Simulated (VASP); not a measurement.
# Li2GaSb (P6/mmm) in VASP: single point with PBE

Aim: the single point of Li2GaSb with PBE.

Everything below comes from runs of VASP 6.6.1. Logs are shortened: lines on timing, memory, paths and dates and some standing lists are left out, and cuts for length are marked.

## Step 1: The cell of the first run

The structure is hexagonal, space group P6/mmm (No. 191). Conventional cell: a = 4.840 Å, b = 4.840 Å, c = 5.151 Å, α = 90.00°, β = 90.00°, γ = 120.00°. Within 3.9 Å of Li (site symmetry -6m2) lie 3 Li at 2.79 Å and 3 Ga at 2.79 Å and 6 Sb at 3.80 Å. Within 3.4 Å of Ga (site symmetry 6/mmm) lie 2 Sb at 2.58 Å and 6 Li at 2.79 Å. Sb (site symmetry 6/mmm) has 2 Ga at 2.58 Å within 3.4 Å.

## Step 2: Single point, PBE

POSCAR

```
Li2GaSb
1.0
    4.8401802581      0.0000000000      0.0000000000
   -2.4200901291      4.1917190624      0.0000000000
    0.0000000000      0.0000000000      5.1510183782
Li Ga Sb
2 1 1
Direct
    0.3333333333      0.6666666667      0.0000000000
    0.6666666667      0.3333333333      0.0000000000
    0.0000000000      0.0000000000      0.0000000000
    0.0000000000      0.0000000000      0.5000000000
```

INCAR.step1

```
ALGO     = Normal         # electronic algorithm
EDIFF    = 1E-7           # SCF threshold, eV
ENCUT    = 520            # plane-wave cutoff, eV
GGA      = PE             # functional
ISIF     = 2              # what is computed and relaxed
ISMEAR   = 0              # smearing method
LASPH    = True           # aspherical terms in the spheres
LCHARG   = True           # write CHGCAR
LREAL    = False          # projectors in reciprocal space
LWAVE    = False          # write WAVECAR
NBANDS   = 20             # bands
NELM     = 100            # most SCF steps
PREC     = Accurate       # precision mode
SIGMA    = 0.1            # smearing width, eV
```

KPOINTS.step1

```
k-points
0
Gamma
  12 12 10
```

INCAR.step2

```
ALGO     = Normal         # electronic algorithm
EDIFF    = 1E-7           # SCF threshold, eV
ENCUT    = 520            # plane-wave cutoff, eV
GGA      = PE             # functional
ICHARG   = 11             # starting density
ISIF     = 2              # what is computed and relaxed
ISMEAR   = -5             # smearing method
LASPH    = True           # aspherical terms in the spheres
LCHARG   = False          # write CHGCAR
LORBIT   = 11             # projections on sites
LREAL    = False          # projectors in reciprocal space
LWAVE    = False          # write WAVECAR
NBANDS   = 20             # bands
NEDOS    = 2001           # points of the DOS
NELM     = 100            # most SCF steps
PREC     = Accurate       # precision mode
SIGMA    = 0.1            # smearing width, eV
```

KPOINTS.step2

```
k-points
0
Gamma
  18 18 15
```

Potentials or basis: VASP PAW PBE potentials, release 64 (Li_sv, Ga_d, Sb).

Launch:

```bash
$ cat potpaw_PBE.64/Li_sv/POTCAR potpaw_PBE.64/Ga_d/POTCAR potpaw_PBE.64/Sb/POTCAR > POTCAR
$ cp INCAR.step1 INCAR
$ cp KPOINTS.step1 KPOINTS
$ mpirun -np 1 vasp_std > vasp.out
$ cp INCAR.step2 INCAR
$ cp KPOINTS.step2 KPOINTS
$ mpirun -np 1 vasp_std > vasp.out
```

OUTCAR:

```text
EDIFF = 1E-7
   ENCUT = 520
   GGA = PE
   ICHARG = 11
   ISIF = 2
   ISMEAR = -5
   LASPH = True
   LORBIT = 11
   LREAL = False
   NELM = 100
   PREC = Accurate

 ion  position               nearest neighbor table
   1  0.333  0.667  0.000-
   2  0.667  0.333  0.000-
   3  0.000  0.000  0.000-   4 2.58   4 2.58
   4  0.000  0.000  0.500-   3 2.58   3 2.58

  LATTYP: Found a hexagonal cell.
 ALAT       =     4.8401802581
 C/A-ratio  =     1.0642203603

  Lattice vectors:

 A1 = (   4.8401802581,   0.0000000000,   0.0000000000)
 A2 = (  -2.4200901291,   4.1917190624,   0.0000000000)
 A3 = (   0.0000000000,   0.0000000000,   5.1510183782)

Analysis of symmetry for initial positions (statically):
=====================================================================
 Subroutine PRICEL returns:
 Original cell was already a primitive cell.

 Routine SETGRP: Setting up the symmetry group for a
 hexagonal supercell.

 Subroutine GETGRP returns: Found 24 space group operations
 (whereof 24 operations were pure point group operations)
 out of a pool of 24 trial point group operations.

The static configuration has the point symmetry D_6h.

Analysis of symmetry for dynamics (positions and initial velocities):
=====================================================================
 Subroutine PRICEL returns:
 Original cell was already a primitive cell.

 Routine SETGRP: Setting up the symmetry group for a
 hexagonal supercell.

 Subroutine GETGRP returns: Found 24 space group operations
 (whereof 24 operations were pure point group operations)
 out of a pool of 24 trial point group operations.

The dynamic configuration has the point symmetry D_6h.

 Subroutine INISYM returns: Found 24 space group operations
 (whereof 24 operations are pure point group operations),
 and found     1 'primitive' translations

----------------------------------------------------------------------------------------

                                     Primitive cell

  volume of cell :     104.5073

  direct lattice vectors                    reciprocal lattice vectors
     4.840180258  0.000000000  0.000000000     0.206603876  0.119282803  0.000000000
[... 96 lines left out ...]
   IBRION =     -1    ionic relax: 0-MD 1-quasi-New 2-CG
   NFREE  =      0    steps in history (QN), initial steepest desc. (CG)
   ISIF   =      2    stress and relaxation
   ISYM   =      2    0-nonsym 1-usesym 2-fastsym
   POTIM  = 0.5000    time-step for ionic-motion
   TEBEG  =    0.0;   TEEND  =   0.0 temperature during run
   PSTRESS=    0.0 pullay stress
   NELECT =      24.0000    total number of electrons
   NUPDOWN=      -1.0000    fix difference up-down
   EMIN   =  10.00;   EMAX   =-10.00  energy-range for DOS
   EFERMI =   0.00;   METHOD = LEGACY
   ISMEAR =    -5;   SIGMA  =   0.10  broadening in eV -4-tet -1-fermi 0-gaus
   EFERMI_NEDOS =   21; number of points for ismear=-14 and -15
   IALGO  =     38    algorithm
   IMIX   =      4    mixing-type and parameters
     AMIX     =   0.40;   BMIX     =  1.00
     AMIX_MAG =   1.60;   BMIX_MAG =  1.00
  volume/ion in A,a.u.               =      26.13       176.31
  Fermi-wavevector in a.u.,A,eV,Ry     =   1.002528  1.894502 13.674691  1.005061
  Thomas-Fermi vector in A             =   2.135021
   LORBIT       =     11    0 simple, 1 ext, 2 COOP (PROOUT), +10 PAW based schemes
   GGA     = PE    functional components
   LHFCALC =     F    Hartree Fock is set to
   AEXX    =    0.0000 exact exchange contribution
   IVDW    =     0    specifies the selected vdW correction
   LEPSILON=     F    determine dielectric tensor
   LRPA    =     F    only Hartree local field effects (RPA)
 non-spin polarized calculation
 Fermi weights with tetrahedron method with Bloechl corrections
  energy-cutoff  :      520.00
  volume of cell :      104.51
 maximum number of plane-waves:      2843
 NGX is ok and might be reduce to    36

 number of electron      24.0000003 magnetization

 Free energy of the ion-electron system (eV)
  ---------------------------------------------------
  ext. energy  EPLUGINS =         0.00000000
  ---------------------------------------------------
  free energy    TOTEN  =       -10.67924230 eV

  energy without entropy =      -10.67924230  energy(sigma->0) =      -10.67924230

 E-fermi :   2.4379     XC(G=0):  -7.9826

 val. band max:        2.5300262861   @ k =   0.2222   0.2222   0.2667
 cond. band min:       2.4135286413   @ k =   0.2222   0.1111   0.4667
 fundamental gap:     -0.1164976448
 Fermi energy:         2.4379201252

 k-point     1 :       0.0000    0.0000    0.0000
  band No.  band energies     occupation
      1     -44.3307      2.00000
      2     -44.3066      2.00000
      3     -12.3574      2.00000
      4     -12.2088      2.00000
      5     -12.2088      2.00000
      6     -12.1697      2.00000
[... 541 lines left out ...]
     19       9.7656      0.00000
     20      10.0145      0.00000

 [... further k-points ...]

------------------------ aborting loop because EDIFF is reached ----------------------------------------

  FORCE on cell =-STRESS in cart. coord.  units (eV):
  Direction    XX          YY          ZZ          XY          YZ          ZX
  --------------------------------------------------------------------------------------
  -------------------------------------------------------------------------------------
  Total       -0.4605847     -0.4605847     -0.1728369      0.0000000      0.0000000      0.0000000
  in kB       -7.0611152     -7.0611152     -2.6497213      0.0000000      0.0000000      0.0000000
  external PRESSURE =      -5.5906506 kB  Pullay stress =       0.0000000 kB

 VOLUME and BASIS-vectors are now :
 -----------------------------------------------------------------------------
  energy-cutoff  :      520.00
  volume of cell :      104.51
      direct lattice vectors                 reciprocal lattice vectors
     4.840180258  0.000000000  0.000000000     0.206603876  0.119282803  0.000000000
    -2.420090129  4.191719062  0.000000000     0.000000000  0.238565606  0.000000000
     0.000000000  0.000000000  5.151018378     0.000000000  0.000000000  0.194136368

 POSITION                                       TOTAL-FORCE (eV/Angst)
 -----------------------------------------------------------------------------------
     -0.00000      2.79448      0.00000        -0.000000     -0.000000      0.000000
      2.42009      1.39724      0.00000         0.000000     -0.000000     -0.000000
      0.00000      0.00000      0.00000         0.000000      0.000000     -0.000000
      0.00000      0.00000      2.57551         0.000000      0.000000     -0.000000
 -----------------------------------------------------------------------------------
    total drift:                               -0.000000      0.000000      0.000000

  FREE ENERGIE OF THE ION-ELECTRON SYSTEM (eV)
  ---------------------------------------------------
  free  energy   TOTEN  =       -10.6792422955 eV

  energy  without entropy=      -10.6792422955  energy(sigma->0) =      -10.67924230

 total charge

# of ion       s       p       d       tot
------------------------------------------
    1        2.022   0.042   0.000   2.064
    2        2.022   0.042   0.000   2.064
    3        0.983   0.763   9.934  11.680
    4        1.208   1.151   0.025   2.383
--------------------------------------------------
tot          6.235   1.999   9.959  18.192
```

Run time: 4.3 min. Hardware: 1 thread of Intel Xeon 6975P-C (Granite Rapids), shared host; peak memory 0.69 GiB.

Results:

- Valence electrons inside the program's atomic spheres: Li 2.06; Ga 11.68; Sb 2.38

Levels at points of the mesh, in eV from the Fermi level:
```
           k point  band 9  band 10  band 11  band 12  band 13  band 14  band 15  band 16
(0.00, 0.00, 0.00)   -3.67    -3.46    -0.96    -0.96     1.91     2.83     2.83     3.38
(0.50, 0.00, 0.00)   -3.35    -3.22    -3.08    -1.75     1.53     2.20     2.40     2.93
```

Caveat: the cutoff is under 1.25 times the usual one of these potentials, so pressure, stress and relaxed cells hold a basis-set (Pulay) error; spin-orbit coupling is left out, which moves the levels of the heavy elements.
